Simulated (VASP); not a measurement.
Method: PW91 GGA, VASP's PBE PAW potentials (set 64) (plane waves; VASP).

VASP input:

### INCAR
```
ALGO  =  Normal
EDIFF  =  1E-6
EDIFFG  =  -0.02
ENCUT  =  520
GGA  =  91
IBRION  =  2
ISIF  =  3
ISMEAR  =  1
LASPH  =  .TRUE.
LCHARG  =  .FALSE.
LMAXMIX  =  4
LREAL  =  .FALSE.
LWAVE  =  .FALSE.
NELM  =  100
NSW  =  60
PREC  =  Accurate
SIGMA  =  0.1
SYSTEM  =  Ni3Si
```

**KPOINTS**
```
Automatic mesh
0
Gamma
8 8 8
0 0 0
```

### POSCAR
```
Ni3Si
1.0
  3.5100000000   0.0000000000   0.0000000000
  0.0000000000   3.5100000000   0.0000000000
  0.0000000000   0.0000000000   3.5100000000
Si Ni
1 3
Cart
  0.0000000000   0.0000000000   0.0000000000
  0.0000000000   1.7550000000   1.7550000000
  1.7550000000   0.0000000000   1.7550000000
  1.7550000000   1.7550000000   0.0000000000
```

POTCAR, in this order: Si Ni (PBE.64 set). Program: vasp_std.

The resulting files:

File OSZICAR:
```
       N       E                     dE             d eps       ncg     rms          rms(c)
DAV:   1     0.202613146181E+03    0.20261E+03   -0.15838E+04  1470   0.216E+03
DAV:   2    -0.163753262337E+02   -0.21899E+03   -0.21138E+03  1470   0.373E+02
DAV:   3    -0.269076621592E+02   -0.10532E+02   -0.10101E+02  1646   0.110E+02
DAV:   4    -0.271418735332E+02   -0.23421E+00   -0.23256E+00  1724   0.144E+01
DAV:   5    -0.271499453759E+02   -0.80718E-02   -0.80642E-02  1796   0.254E+00    0.191E+01
DAV:   6    -0.270428940077E+02    0.10705E+00   -0.53588E+01  1696   0.120E+02    0.167E+01
DAV:   7    -0.236484091861E+02    0.33945E+01   -0.15834E+01  1641   0.664E+01    0.396E+00
DAV:   8    -0.236063627705E+02    0.42046E-01   -0.66819E-01  1547   0.633E+00    0.140E+00
DAV:   9    -0.235900762749E+02    0.16286E-01   -0.31719E-02  1984   0.254E+00    0.541E-01
DAV:  10    -0.235879213131E+02    0.21550E-02   -0.30057E-03  1894   0.436E-01    0.220E-01
DAV:  11    -0.235875754137E+02    0.34590E-03   -0.69382E-04  2268   0.307E-01    0.530E-02
DAV:  12    -0.235875651054E+02    0.10308E-04   -0.99944E-05  1659   0.117E-01    0.142E-02
DAV:  13    -0.235875645807E+02    0.52466E-06   -0.67612E-06  1545   0.182E-02
   1 F= -.23587565E+02 E0= -.23588068E+02  d E =-.235876E+02
```

### OUTCAR
```
------------------------ aborting loop because EDIFF is reached ----------------------------------------
  FORCE on cell =-STRESS in cart. coord.  units (eV):
  Direction    XX          YY          ZZ          XY          YZ          ZX
  --------------------------------------------------------------------------------------
  Total        0.0198790      0.0198790      0.0198790     -0.0000000     -0.0000000     -0.0000000
  in kB        0.7365182      0.7365182      0.7365182     -0.0000000     -0.0000000     -0.0000000
  external PRESSURE =       0.7365182 kB  Pullay stress =       0.0000000 kB
  volume of cell :       43.24
      direct lattice vectors                 reciprocal lattice vectors
     3.510000000  0.000000000  0.000000000     0.284900285  0.000000000  0.000000000
     0.000000000  3.510000000  0.000000000     0.000000000  0.284900285  0.000000000
     0.000000000  0.000000000  3.510000000     0.000000000  0.000000000  0.284900285
 POSITION                                       TOTAL-FORCE (eV/Angst)
 -----------------------------------------------------------------------------------
      0.00000      0.00000      0.00000         0.000000      0.000000      0.000000
      0.00000      1.75500      1.75500         0.000000      0.000000      0.000000
      1.75500      0.00000      1.75500         0.000000      0.000000      0.000000
      1.75500      1.75500      0.00000         0.000000      0.000000      0.000000
 -----------------------------------------------------------------------------------
    total drift:                                0.000000      0.000000      0.000000
  FREE ENERGIE OF THE ION-ELECTRON SYSTEM (eV)
  ---------------------------------------------------
  free  energy   TOTEN  =       -23.5875645807 eV

  energy  without entropy=      -23.5890751969  energy(sigma->0) =      -23.58806812

 reached required accuracy - stopping structural energy minimisation
```
(Selected blocks of OUTCAR.)

The compound is Ni3Si in the L1_2 structure. The run was set to relax the cell and the atoms, but the starting geometry already met the stopping criterion, so the cell was left unchanged, with a small residual pressure. The run is not spin-polarised, so no magnetic state was tried.
